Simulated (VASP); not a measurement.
# Zr2BAs (P4mm) in VASP: further runs

One crystal, Zr2BAs, is run at these levels: PBE, optPBE-vdW; tasks: relaxation of cell and atoms, electrostatic potential.

Everything below comes from runs of VASP 6.6.1. Logs are shortened: lines on timing, memory, paths and dates and some standing lists are left out, and cuts for length are marked.

## 1. The crystal as given

It takes space group P4mm (No. 99, tetragonal). The conventional cell has a = 3.808 Å, b = 3.808 Å, c = 4.592 Å, α = 90.00°, β = 90.00°, γ = 90.00°. Around Zr (site symmetry 2mm) lie 2 As at 2.33 Å and 2 B at 2.38 Å. B (site symmetry 4mm) has 1 As at 1.82 Å as nearest neighbours. As (site symmetry 4mm) has 1 B at 1.82 Å as nearest neighbours.

The cell was built by a generator and needn't be a form met in nature.

## 2. Relaxation of cell and atoms, PBE

Contents of INCAR:

```
  PREC = Accurate
  ENCUT = 600
  EDIFF = 1E-6
  ISMEAR = 0
  SIGMA = 0.05
  LREAL = F
  LASPH = T
  NELM = 60
  ALGO = Fast
  ISIF = 3
  LWAVE = F
  LCHARG = F
  GGA = PE
  IBRION = 2
  NSW = 40
  EDIFFG = -0.01
```

Contents of KPOINTS:

```
regular mesh
0
Gamma
  7 7 6
```

Contents of POSCAR:

```
Zr2BAs
1.0
    3.8079007700      0.0000000000      0.0000000000
    0.0000000000      3.8079007700      0.0000000000
    0.0000000000      0.0000000000      4.5924265400
Zr B As
2 1 1
Direct
    0.5000000000      0.0000000000      0.6735522200
    0.0000000000      0.5000000000      0.6735522200
    0.5000000000      0.5000000000      0.3614028500
    0.5000000000      0.5000000000      0.9642002100
```

Potentials or basis: VASP PAW PBE potentials, release 64 (Zr_sv, B, As).

The run is started by

```
$ cat potpaw_PBE.64/Zr_sv/POTCAR potpaw_PBE.64/B/POTCAR potpaw_PBE.64/As/POTCAR > POTCAR
$ mpirun -np 1 vasp_std > vasp.out
```

OUTCAR:

```text
PREC = Accurate
   ENCUT = 600
   EDIFF = 1E-6
   ISMEAR = 0
   LREAL = F
   LASPH = T
   NELM = 60
   ISIF = 3
   GGA = PE
   IBRION = 2
   NSW = 40
   EDIFFG = -0.01

 ion  position               nearest neighbor table
   1  0.500  0.000  0.674-   4 2.33   4 2.33   3 2.38   3 2.38   2 2.69   2 2.69   2 2.69   2 2.69

   2  0.000  0.500  0.674-   4 2.33   4 2.33   3 2.38   3 2.38   1 2.69   1 2.69   1 2.69   1 2.69

   3  0.500  0.500  0.361-   4 1.82   2 2.38   1 2.38   1 2.38   2 2.38
   4  0.500  0.500  0.964-   3 1.82   2 2.33   1 2.33   1 2.33   2 2.33

  LATTYP: Found a simple tetragonal cell.
 ALAT       =     3.8079007700
 C/A-ratio  =     1.2060257915

  Lattice vectors:

 A1 = (   3.8079007700,   0.0000000000,   0.0000000000)
 A2 = (   0.0000000000,   3.8079007700,   0.0000000000)
 A3 = (   0.0000000000,   0.0000000000,   4.5924265400)

Analysis of symmetry for initial positions (statically):
=====================================================================
 Subroutine PRICEL returns:
 Original cell was already a primitive cell.

 Routine SETGRP: Setting up the symmetry group for a
 simple tetragonal supercell.

 Subroutine GETGRP returns: Found  8 space group operations
 (whereof  8 operations were pure point group operations)
 out of a pool of 16 trial point group operations.

The static configuration has the point symmetry C_4v.

Analysis of symmetry for dynamics (positions and initial velocities):
=====================================================================
 Subroutine PRICEL returns:
 Original cell was already a primitive cell.

 Routine SETGRP: Setting up the symmetry group for a
 simple tetragonal supercell.

 Subroutine GETGRP returns: Found  8 space group operations
 (whereof  8 operations were pure point group operations)
 out of a pool of 16 trial point group operations.

The dynamic configuration has the point symmetry C_4v.

 Subroutine INISYM returns: Found  8 space group operations
 (whereof  8 operations are pure point group operations),
 and found     1 'primitive' translations

----------------------------------------------------------------------------------------

                                     Primitive cell

  volume of cell :      66.5907

  direct lattice vectors                    reciprocal lattice vectors
     3.807900770  0.000000000  0.000000000     0.262611885  0.000000000  0.000000000
     0.000000000  3.807900770  0.000000000     0.000000000  0.262611885  0.000000000
     0.000000000  0.000000000  4.592426540     0.000000000  0.000000000  0.217749809

  length of vectors
     3.807900770  3.807900770  4.592426540     0.262611885  0.262611885  0.217749809

  position of ions in fractional coordinates (direct lattice)
     0.500000000  0.000000000  0.673552220
     0.000000000  0.500000000  0.673552220
     0.500000000  0.500000000  0.361402850
     0.500000000  0.500000000  0.964200210

  ion indices of the primitive-cell ions
   primitive index   ion index
                 1           1
                 2           2
                 3           3
                 4           4

----------------------------------------------------------------------------------------

 KPOINTS: regular mesh

Automatic generation of k-mesh.
 Grid dimensions read from file:
 generate k-points for:    7    7    6

 Generating k-lattice:

  Cartesian coordinates                     Fractional coordinates (reciprocal lattice)
     0.037515984  0.000000000  0.000000000     0.142857143  0.000000000  0.000000000
     0.000000000  0.037515984  0.000000000     0.000000000  0.142857143  0.000000000
     0.000000000  0.000000000  0.036291635     0.000000000  0.000000000  0.166666667

  Length of vectors
     0.037515984  0.037515984  0.036291635

  Shift w.r.t. Gamma in fractional coordinates (k-lattice)
     0.000000000  0.000000000  0.000000000

 Subroutine IBZKPT returns following result:
 ===========================================

 Found     40 irreducible k-points:

 Following reciprocal coordinates:
            Coordinates               Weight
  0.000000  0.000000  0.000000      1.000000
  0.142857  0.000000  0.000000      4.000000
  0.285714  0.000000  0.000000      4.000000
  0.428571  0.000000  0.000000      4.000000
  0.142857  0.142857  0.000000      4.000000
  0.285714  0.142857  0.000000      8.000000
[... 16 lines left out ...]
  0.285714  0.000000  0.333333      8.000000
  0.428571  0.000000  0.333333      8.000000
 [... further k-points ...]
   k-points           NKPTS =     40   k-points in BZ     NKDIM =     40   number of bands    NBANDS=     20
   number of dos      NEDOS =    301   number of ions     NIONS =      4
   total plane-waves  NPLWV =  36000
   dimension x,y,z NGX =    30 NGY =   30 NGZ =   40
   dimension x,y,z NGXF=    60 NGYF=   60 NGZF=   80
   ions per type =               2   1   1
   NGX,Y,Z   is equivalent  to a cutoff of  13.10, 13.10, 14.48 a.u.
   NGXF,Y,Z  is equivalent  to a cutoff of  26.19, 26.19, 28.96 a.u.
 SYSTEM =  unknown system
   PREC   = accura    normal or accurate (medium, high low for compatibility)
   ISTART =      0    job   : 0-new  1-cont  2-samecut
   ICHARG =      2    charge: 1-file 2-atom 10-const
   ISPIN  =      1    spin polarized calculation?
   LNONCOLLINEAR =      F non collinear calculations
   LSORBIT =      F    spin-orbit coupling
   LASPH  =      T    aspherical Exc in radial PAW
   ENCUT  =  600.0 eV  44.10 Ry    6.64 a.u.   7.61  7.61  9.17*2*pi/ulx,y,z
   NELM   =     60;   NELMIN=  2; NELMDL= -5     # of ELM steps
   EDIFF  = 0.1E-05   stopping-criterion for ELM
   LREAL  =      F    real-space projection
   EDIFFG = -.1E-01   stopping-criterion for IOM
   NSW    =     40    number of steps for IOM
   IBRION =      2    ionic relax: 0-MD 1-quasi-New 2-CG
   NFREE  =      1    steps in history (QN), initial steepest desc. (CG)
   ISIF   =      3    stress and relaxation
   ISYM   =      2    0-nonsym 1-usesym 2-fastsym
   POTIM  = 0.5000    time-step for ionic-motion
   TEBEG  =    0.0;   TEEND  =   0.0 temperature during run
   PSTRESS=    0.0 pullay stress
   NELECT =      32.0000    total number of electrons
   NUPDOWN=      -1.0000    fix difference up-down
   EMIN   =  10.00;   EMAX   =-10.00  energy-range for DOS
   EFERMI =   0.00;   METHOD = LEGACY
   ISMEAR =     0;   SIGMA  =   0.05  broadening in eV -4-tet -1-fermi 0-gaus
   EFERMI_NEDOS =   21; number of points for ismear=-14 and -15
   IALGO  =     68    algorithm
   IMIX   =      4    mixing-type and parameters
     AMIX     =   0.40;   BMIX     =  1.00
     AMIX_MAG =   1.60;   BMIX_MAG =  1.00
  volume/ion in A,a.u.               =      16.65       112.34
  Fermi-wavevector in a.u.,A,eV,Ry     =   1.282292  2.423181 22.371696  1.644273
  Thomas-Fermi vector in A             =   2.414612
   LORBIT       =      0    0 simple, 1 ext, 2 COOP (PROOUT), +10 PAW based schemes
   GGA     = PE    functional components
   LHFCALC =     F    Hartree Fock is set to
   AEXX    =    0.0000 exact exchange contribution
   IVDW    =     0    specifies the selected vdW correction
   LEPSILON=     F    determine dielectric tensor
   LRPA    =     F    only Hartree local field effects (RPA)
 conjugate gradient relaxation of ions
 non-spin polarized calculation
 RMM-DIIS sequential band-by-band and
 Gauss-broadening in eV      SIGMA  =   0.05
  energy-cutoff  :      600.00
  volume of cell :       66.59
 maximum number of plane-waves:      2240
   NGX = 15   NGY = 15   NGZ = 19

--------------------------------------- Ionic step        1  -------------------------------------------

 number of electron      32.0000001 magnetization

 Free energy of the ion-electron system (eV)
  ---------------------------------------------------
  ext. energy  EPLUGINS =         0.00000000
  ---------------------------------------------------
  free energy    TOTEN  =       -22.32420621 eV

  energy without entropy =      -22.32159408  energy(sigma->0) =      -22.32290015

 E-fermi :   8.2268     XC(G=0): -10.9925

 val. band max:        8.1917613601   @ k =   0.2857   0.2857   0.3333
 cond. band min:       8.2595196100   @ k =   0.4286   0.1429   0.3333
 fundamental gap:      0.0677582499
 Fermi energy:         8.2268479520

 k-point     1 :       0.0000    0.0000    0.0000
  band No.  band energies     occupation
      1     -39.9163      2.00000
      2     -39.2315      2.00000
      3     -18.8889      2.00000
      4     -18.8889      2.00000
      5     -18.2780      2.00000
      6     -17.5107      2.00000
[... 578 lines left out ...]
  energy  without entropy=      -22.3215940827  energy(sigma->0) =      -22.32290015

--------------------------------------- Ionic step        2  -------------------------------------------

 number of electron      31.9999998 magnetization

------------------------ aborting loop EDIFF was not reached (unconverged)  ----------------------------

  FORCE on cell =-STRESS in cart. coord.  units (eV):
  Direction    XX          YY          ZZ          XY          YZ          ZX
  --------------------------------------------------------------------------------------
  -------------------------------------------------------------------------------------
  Total       -5.3906574     -5.3906574     -0.7587860      0.0000000      0.0000000      0.0000000
  in kB      -57.8316827    -57.8316827     -8.1403557      0.0000000      0.0000000      0.0000000
  external PRESSURE =     -41.2679071 kB  Pullay stress =       0.0000000 kB

 VOLUME and BASIS-vectors are now :
 -----------------------------------------------------------------------------
  energy-cutoff  :      600.00
  volume of cell :      149.34
      direct lattice vectors                 reciprocal lattice vectors
     4.987599364  0.000000000  0.000000000     0.200497259  0.000000000  0.000000000
     0.000000000  4.987599364  0.000000000     0.000000000  0.200497259 -0.000000000
     0.000000000  0.000000000  6.003484077     0.000000000  0.000000000  0.166569943
[... 597 lines left out ...]
      6     -23.6792      2.00000
[... 12 lines left out ...]
     19       5.2265      0.00000
     20       5.8409      0.00000

 [... further k-points ...]

[... ionic steps 4 to 17 ...]

--------------------------------------- Ionic step       18  -------------------------------------------

 number of electron      32.0000001 magnetization

------------------------ aborting loop because EDIFF is reached ----------------------------------------

  FORCE on cell =-STRESS in cart. coord.  units (eV):
  Direction    XX          YY          ZZ          XY          YZ          ZX
  --------------------------------------------------------------------------------------
  -------------------------------------------------------------------------------------
  Total        0.0723404      0.0723404     -0.0031310      0.0000000      0.0000000      0.0000000
  in kB        1.2651481      1.2651481     -0.0547567      0.0000000      0.0000000      0.0000000
  external PRESSURE =       0.8251798 kB  Pullay stress =       0.0000000 kB
[... 61 lines left out ...]
  energy  without entropy=      -27.7777714475  energy(sigma->0) =      -27.77943985

--------------------------------------- Ionic step       20  -------------------------------------------

 number of electron      32.0000001 magnetization

 Free energy of the ion-electron system (eV)
  ---------------------------------------------------
  ext. energy  EPLUGINS =         0.00000000
  ---------------------------------------------------
  free energy    TOTEN  =       -27.78114352 eV

  energy without entropy =      -27.77778795  energy(sigma->0) =      -27.77946574

 E-fermi :   5.1757     XC(G=0):  -9.6167

 val. band max:        5.1394194191   @ k =   0.4286   0.2857   0.1667
 cond. band min:       5.1790614040   @ k =   0.4286   0.1429   0.5000
 fundamental gap:      0.0396419849
 Fermi energy:         5.1757309887

 k-point     1 :       0.0000    0.0000    0.0000
  band No.  band energies     occupation
      1     -43.4789      2.00000
      2     -43.3012      2.00000
      3     -21.7652      2.00000
      4     -21.7652      2.00000
      5     -21.6711      2.00000
      6     -21.4612      2.00000
[... 574 lines left out ...]
  FREE ENERGIE OF THE ION-ELECTRON SYSTEM (eV)
  ---------------------------------------------------
  free  energy   TOTEN  =       -27.7811435239 eV

  energy  without entropy=      -27.7777879518  energy(sigma->0) =      -27.77946574

 reached required accuracy - stopping structural energy minimisation
```

Wall time 19 min (1 thread of Intel Xeon Platinum 8488C (Sapphire Rapids), shared host); peak memory 0.24 GiB.

What came out:

```
Free energy                            : -27.7811 eV
Relaxed volume                         : 22.91 Å³/atom
Relaxed cell                           : a = 4.289 Å, b = 4.289 Å, c = 4.983 Å, α = 90.00°, β = 90.00°, γ = 90.00°
Space group after relaxing (to 0.05 Å) : P4mm (No. 99)
Energy gained by relaxing              : 1364.2 meV/atom
Ionic steps                            : 20
Pressure after relaxing                : 0.0 GPa
Largest force after relaxing           : 0.005 eV/Å
Band gap on the k mesh                 : none (metal or under the smearing width)
```

Forces in eV/Å, atoms in the order of the input:
```
Zr   0.000  0.000 -0.003
Zr   0.000  0.000 -0.003
B    0.000  0.000  0.005
As   0.000  0.000  0.001
```

Step by step:
| step | energy change (eV) | largest force (eV/Å) | pressure (GPa) | volume (Å³) |
| --- | --- | --- | --- | --- |
| 1 | 0.0000 | 8.8211 | 61.63 | 66.59 |
| 2 | 19.6678 | 2.9077 | -4.13 | 149.34 |
| 3 | -2.1278 | 2.4910 | -13.01 | 135.50 |
| 4 | -4.0627 | 3.0614 | -10.95 | 114.14 |
| 5 | -5.0150 | 3.5201 | 4.89 | 88.24 |
| 6 | -5.0837 | 3.4731 | -1.34 | 94.45 |
| 7 | -5.0948 | 3.4922 | 0.12 | 92.77 |
| 8 | -5.2692 | 1.1242 | -2.56 | 95.40 |
| 9 | -5.3153 | 0.5723 | -2.13 | 94.43 |
| 10 | -5.4143 | 0.5172 | 0.42 | 91.42 |
| 11 | -5.4281 | 0.4964 | 1.92 | 89.85 |
| 12 | -5.4548 | 0.2341 | -0.10 | 91.76 |
| 13 | -5.4557 | 0.1883 | 0.20 | 91.47 |
| 14 | -5.4567 | 0.0232 | -0.19 | 91.91 |
| 15 | -5.4568 | 0.0295 | -0.10 | 91.81 |
| 16 | -5.4569 | 0.0104 | 0.01 | 91.68 |
| 17 | -5.4569 | 0.0130 | 0.02 | 91.66 |
| 18 | -5.4569 | 0.0197 | 0.08 | 91.61 |
| 19 | -5.4569 | 0.0144 | 0.04 | 91.65 |
| 20 | -5.4569 | 0.0049 | 0.03 | 91.66 |

Final structure:
```xyz
4
Lattice="4.2888 0.0000 0.0000 0.0000 4.2888 0.0000 0.0000 0.0000 4.9831" Properties=species:S:1:pos:R:3 pbc="T T T"
Zr    2.1444    4.2888    3.1281
Zr    0.0000    2.1444    3.1281
B     2.1444    2.1444    2.0370
As    2.1444    2.1444    0.0423
```

Levels at points of the mesh, in eV from the Fermi level:
```
           k point  band 13  band 14  band 15  band 16  band 17  band 18  band 19  band 20
(0.00, 0.00, 0.00)    -1.44    -1.44    -1.14    -1.14    -1.12     1.07     1.68     3.05
(0.00, 0.00, 0.50)    -2.26    -1.29    -1.10     1.47     1.47     1.97     2.78     2.78
```

Caveat: the volume moved by over 15 % at a fixed basis, so the end points are rough.

## 3. Electrostatic potential, optPBE-vdW (atoms moved at random, drawn with an rms of 0.05 Å)

Contents of INCAR:

```
AGGAC    = 0.0          
ALGO     = Fast           # electronic algorithm
EDIFF    = 1E-7           # SCF threshold, eV
ENCUT    = 520            # plane-wave cutoff, eV
GGA      = OR             # functional
ISIF     = 2              # what is computed and relaxed
ISMEAR   = 0              # smearing method
LASPH    = True           # aspherical terms in the spheres
LCHARG   = True           # write CHGCAR
LREAL    = False          # projectors in reciprocal space
LUSE_VDW = True         
LVHAR    = True         
LWAVE    = False          # write WAVECAR
NELM     = 100            # most SCF steps
PREC     = Accurate       # precision mode
SIGMA    = 0.05           # smearing width, eV
```

Contents of KPOINTS:

```
k-points
0
Gamma
  7 7 6
```

Contents of POSCAR:

```
Zr2BAs
1.0
    3.8079007700      0.0000000000      0.0000000000
    0.0000000000      3.8079007700      0.0000000000
    0.0000000000      0.0000000000      4.5924265400
Zr B As
2 1 1
Direct
    0.5053240000     -0.0044920000      0.6770460000
    0.0184940000      0.4999090000      0.6722820000
    0.5061690000      0.5038800000      0.3711300000
    0.4984900000      0.4884510000      0.9629620000
```

Potentials or basis: VASP PAW PBE potentials, release 64 (Zr_sv, B, As).

The run is started by

```
$ cat potpaw_PBE.64/Zr_sv/POTCAR potpaw_PBE.64/B/POTCAR potpaw_PBE.64/As/POTCAR > POTCAR
$ mpirun -np 1 vasp_std > vasp.out
```

Run time: 4 min. Hardware: 1 thread of Intel Xeon Platinum 8488C (Sapphire Rapids), shared host; peak memory 0.51 GiB.

The run converged. Its results:

```yaml
Free_energy: -13.5122 eV
Pressure: 64.6 GPa
Largest_force: 10.847 eV/Å
Band_gap_on_the_k_mesh: none (metal or under the smearing width)
```

Forces in eV/Å, atoms in the order of the input:
```
Zr   0.589 -0.401 -5.536
Zr  -2.541  0.035 -5.472
B    0.241 -0.110  0.307
As   1.712  0.476 10.701
```

Stress tensor (GPa, compression positive):
```
65.54 -0.16  5.13
-0.16 67.14  2.87
 5.13  2.87 60.97
```

Levels at points of the mesh, in eV from the Fermi level:
```
           k point  band 12  band 13  band 14  band 15  band 16  band 17  band 18  band 19  band 20
(0.00, 0.00, 0.00)    -3.20    -3.14    -2.99    -2.26    -0.62    -0.59     1.11     2.13     4.11
(0.00, 0.00, 0.50)    -4.27    -3.12    -2.24    -1.02     0.53     2.52     2.53     3.23     3.67
```

Caveat: the cell as given lies far from equilibrium; the potentials were made for another functional, which shifts forces and pressure.

## 4. For comparison

An earlier run on the cell as given: functional PBE; potentials or basis VASP PAW PBE potentials, release 64 (Zr_sv, B, As); cutoff 520 eV; k mesh 7 × 7 × 6; occupations fermi-dirac, width 0.05 eV; no spin polarisation.

* Pressure: 61.7 GPa
* Largest force: 8.855 eV/Å
* Band gap on the k mesh: none (metal or under the smearing width)

## 5. The runs side by side

```tsv
task	level	cell	cutoff (eV)	smearing	gap on the mesh (eV)	pressure (GPa)	largest force (eV/Å)
relaxation of cell and atoms	PBE	relaxed	600	gaussian 0.05 eV	none	0.0	-
electrostatic potential	optPBE-vdW	atoms moved at random, drawn with an rms of 0.05 Å	520	gaussian 0.05 eV	none	64.6	10.85
single point	PBE	as given	520	fermi-dirac 0.05 eV	none	61.7	8.85
```

Alike in all rows: potentials or basis VASP PAW PBE potentials, release 64 (Zr_sv, B, As); no spin polarisation; k mesh 7 × 7 × 6.

Caveats: the volume moved by over 15 % at a fixed basis, so the end points are rough (some runs); the cell as given lies far from equilibrium (some runs); the potentials were made for another functional, which shifts forces and pressure (some runs); the pressure on the cell as given is tens of GPa (some runs); forces of over 1 eV/Å show positions far from the minimum, so gaps and moduli don't describe the material at rest (some runs).

Absolute energies hang on the potentials; compare differences alone.
